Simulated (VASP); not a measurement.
Method: LDA (Ceperley-Alder, Perdew-Zunger), VASP's LDA PAW potentials (set 64) (plane waves; VASP).

The input files of a VASP run:

**INCAR**
```
SYSTEM = WO3
PREC = Accurate; ENCUT = 520; LREAL = F
LASPH = T
EDIFF = 1E-6; NELM = 100; ALGO = Normal
LMAXMIX = 6
ISMEAR = 0; SIGMA = 0.05
IBRION = 2; NSW = 60; ISIF = 3
EDIFFG = -0.02
LWAVE = F; LCHARG = F
```

POSCAR:
```
WO3
1
    3.7896609186     0.0000000000     0.0000000000
    0.0000000000     3.7896609186     0.0000000000
    0.0000000000     0.0000000000     3.7896609186
W O
1 3
Direct
  0.0000000000   0.0000000000   0.0000000000
  0.0000000000   0.0000000000   0.5000000000
  0.5000000000   0.0000000000   0.0000000000
  0.0000000000   0.5000000000   0.0000000000
```

File KPOINTS:
```
Automatic mesh
0
gamma
 5 5 5
0 0 0
```

POTCAR, in this order: W_sv O (LDA.64 set). Program: vasp_std.

What VASP printed:

OUTCAR:
```
 ion  position               nearest neighbor table
   1  0.000  0.000  0.000-   2 1.89   3 1.89   4 1.89   2 1.89   4 1.89   3 1.89
   2  0.000  0.000  0.500-   1 1.89   1 1.89
   3  0.500  0.000  0.000-   1 1.89   1 1.89
   4  0.000  0.500  0.000-   1 1.89   1 1.89
  LATTYP: Found a simple cubic cell.
 ALAT       =     3.7896609186
 Subroutine PRICEL returns:
 Original cell was already a primitive cell.
 Subroutine GETGRP returns: Found 48 space group operations
The static configuration has the point symmetry O_h .
The dynamic configuration has the point symmetry O_h .
 Subroutine INISYM returns: Found 48 space group operations
 Subroutine IBZKPT returns following result:
 Found     10 irreducible k-points:

 Following reciprocal coordinates:
            Coordinates               Weight
  0.000000  0.000000  0.000000      1.000000
  0.200000  0.000000  0.000000      6.000000
  0.400000  0.000000  0.000000      6.000000
  0.200000  0.200000  0.000000     12.000000
  0.400000  0.200000  0.000000     24.000000
  0.400000  0.400000  0.000000     12.000000
  0.200000  0.200000  0.200000      8.000000
  0.400000  0.200000  0.200000     24.000000
  0.400000  0.400000  0.200000     24.000000
  0.400000  0.400000  0.400000      8.000000
   k-points           NKPTS =     10   k-points in BZ     NKDIM =     10   number of bands    NBANDS=     20
   number of dos      NEDOS =    301   number of ions     NIONS =      4
   total plane-waves  NPLWV =  21952
   dimension x,y,z NGX =    28 NGY =   28 NGZ =   28
   dimension x,y,z NGXF=    56 NGYF=   56 NGZF=   56
   ions per type =               1   3
   PREC   = accura    normal or accurate (medium, high low for compatibility)
   ISTART =      0    job   : 0-new  1-cont  2-samecut
   ICHARG =      2    charge: 1-file 2-atom 10-const
   ISPIN  =      1    spin polarized calculation?
   LNONCOLLINEAR =      F non collinear calculations
   LSORBIT =      F    spin-orbit coupling
   INIWAV =      1    electr: 0-lowe 1-rand  2-diag
   ENCUT  =  520.0 eV  38.22 Ry    6.18 a.u.   7.05  7.05  7.05*2*pi/ulx,y,z
   NELM   =    100;   NELMIN=  2; NELMDL= -5     # of ELM steps
   EDIFF  = 0.1E-05   stopping-criterion for ELM
   LREAL  =      F    real-space projection
   NLSPLINE    = F    spline interpolate recip. space projectors
   LMAXMIX     =    6 max onsite mixed and CHGCAR
   VOSKOWN=      0    Vosko Wilk Nusair interpolation
   EDIFFG = -.2E-01   stopping-criterion for IOM
   NSW    =     60    number of steps for IOM
   NBLOCK =      1;   KBLOCK =     60    inner block; outer block
   IBRION =      2    ionic relax: 0-MD 1-quasi-New 2-CG
   NFREE  =      1    steps in history (QN), initial steepest desc. (CG)
   ISIF   =      3    stress and relaxation
   ISYM   =      2    0-nonsym 1-usesym 2-fastsym
   TEIN   =    0.0    initial temperature
   TEBEG  =    0.0;   TEEND  =   0.0 temperature during run
   SMASS  =  -3.00    Nose mass-parameter (am)
   PSTRESS=    0.0 pullay stress
   NELECT =      32.0000    total number of electrons
   EFERMI =   0.00;   METHOD = LEGACY
   ISMEAR =     0;   SIGMA  =   0.05  broadening in eV -4-tet -1-fermi 0-gaus
   IALGO  =     38    algorithm
   LDIAG  =      T    sub-space diagonalisation (order eigenvalues)
   IMIX   =      4    mixing-type and parameters
     AMIX     =   0.40;   BMIX     =  1.00
     AMIX_MAG =   1.60;   BMIX_MAG =  1.00
     AMIN     =   0.10
   GGA     = CA    functional components
   VOSKOWN =     0    Vosko Wilk Nusair interpolation
   LHFCALC =     F    Hartree Fock is set to
   LHFONE  =     F    Hartree Fock one center treatment
   AEXX    =    0.0000 exact exchange contribution
   IVDW    =     0    specifies the selected vdW correction
   LEPSILON=     F    determine dielectric tensor
...
```

OSZICAR:
```
       N       E                     dE             d eps       ncg     rms          rms(c)
DAV:   1     0.286817212302E+03    0.28682E+03   -0.17670E+04   400   0.164E+03
DAV:   2    -0.327096311380E+02   -0.31953E+03   -0.30465E+03   516   0.443E+02
DAV:   3    -0.486325808643E+02   -0.15923E+02   -0.15808E+02   480   0.103E+02
DAV:   4    -0.488537639753E+02   -0.22118E+00   -0.22109E+00   436   0.132E+01
DAV:   5    -0.488569506568E+02   -0.31867E-02   -0.31865E-02   464   0.165E+00    0.521E+01
DAV:   6    -0.402818157897E+02    0.85751E+01   -0.43284E+01   472   0.592E+01    0.140E+01
DAV:   7    -0.400160723431E+02    0.26574E+00   -0.49085E+00   444   0.193E+01    0.136E+01
DAV:   8    -0.397465541739E+02    0.26952E+00   -0.11748E+00   456   0.113E+01    0.279E+00
DAV:   9    -0.397045892634E+02    0.41965E-01   -0.12228E-01   452   0.362E+00    0.337E-01
DAV:  10    -0.397038933883E+02    0.69588E-03   -0.46896E-03   464   0.699E-01    0.884E-02
DAV:  11    -0.397038946565E+02   -0.12682E-05   -0.19494E-04   496   0.117E-01    0.222E-02
DAV:  12    -0.397039020480E+02   -0.73915E-05   -0.10678E-05   444   0.314E-02    0.582E-03
DAV:  13    -0.397039027768E+02   -0.72879E-06   -0.51855E-07   300   0.688E-03
   1 F= -.39703903E+02 E0= -.39703903E+02  d E =-.397039E+02
```

OUTCAR:
```
------------------------ aborting loop because EDIFF is reached ----------------------------------------
  FORCE on cell =-STRESS in cart. coord.  units (eV):
  Direction    XX          YY          ZZ          XY          YZ          ZX
  --------------------------------------------------------------------------------------
  Total       -0.0143779     -0.0143779     -0.0143779     -0.0000000     -0.0000000      0.0000000
  in kB       -0.4232575     -0.4232575     -0.4232575     -0.0000000     -0.0000000      0.0000000
  external PRESSURE =      -0.4232575 kB  Pullay stress =       0.0000000 kB
  volume of cell :       54.43
      direct lattice vectors                 reciprocal lattice vectors
     3.789660919  0.000000000  0.000000000     0.263875851  0.000000000  0.000000000
     0.000000000  3.789660919  0.000000000     0.000000000  0.263875851  0.000000000
     0.000000000  0.000000000  3.789660919     0.000000000  0.000000000  0.263875851
  FREE ENERGIE OF THE ION-ELECTRON SYSTEM (eV)
  ---------------------------------------------------
  free  energy   TOTEN  =       -39.7039027768 eV

  energy  without entropy=      -39.7039027768  energy(sigma->0) =      -39.70390278

 reached required accuracy - stopping structural energy minimisation
```
(Selected blocks of OUTCAR.)

OUTCAR:
```
 val. band max:        1.3579553748   @ k =   0.4000   0.4000   0.4000

 cond. band min:       1.9772646521   @ k =   0.0000   0.0000   0.0000


 Fermi energy:         1.6679458334

 k-point     1 :       0.0000    0.0000    0.0000
  band No.  band energies     occupation
      1     -72.8775      2.00000
      2     -37.3525      2.00000
      3     -37.3525      2.00000
      4     -37.3525      2.00000
      5     -16.7472      2.00000
      6     -15.9219      2.00000
      7     -15.9219      2.00000
      8      -1.6626      2.00000
      9      -1.6626      2.00000
     10      -1.6626      2.00000
     11       0.2573      2.00000
     12       0.2573      2.00000
     13       0.2573      2.00000
     14       0.3995      2.00000
     15       0.3995      2.00000
     16       0.3995      2.00000
     17       1.9773      0.00000
     18       1.9773      0.00000
     19       1.9773      0.00000
     20       7.3194      0.00000

 k-point     2 :       0.2000    0.0000    0.0000
  band No.  band energies     occupation
      1     -72.8773      2.00000
      2     -37.3806      2.00000
      3     -37.3512      2.00000
      4     -37.3512      2.00000
      5     -16.5863      2.00000
      6     -15.9138      2.00000
      7     -15.6001      2.00000
      8      -2.9625      2.00000
      9      -1.7631      2.00000
     10      -1.7631      2.00000
     11      -0.6773      2.00000
     12      -0.6773      2.00000
     13      -0.4847      2.00000
     14       0.1437      2.00000
     15       0.3595      2.00000
     16       0.3595      2.00000
     17       1.9974      0.00000
     18       3.5381      0.00000
     19       3.5381      0.00000
     20       7.2457      0.00000

 k-point     3 :       0.4000    0.0000    0.0000
  band No.  band energies     occupation
      1     -72.8769      2.00000
      2     -37.4255      2.00000
      3     -37.3490      2.00000
      4     -37.3490      2.00000
      5     -16.4563      2.00000
...
```

Unless said otherwise, spin-orbit coupling is left out, though it shifts the bands of the heavy elements here.

The structure comes from a computed database's WO3 entry (Pm-3m); how it stands against other phases isn't given here. It was relaxed first. The start is the result of an earlier pass.
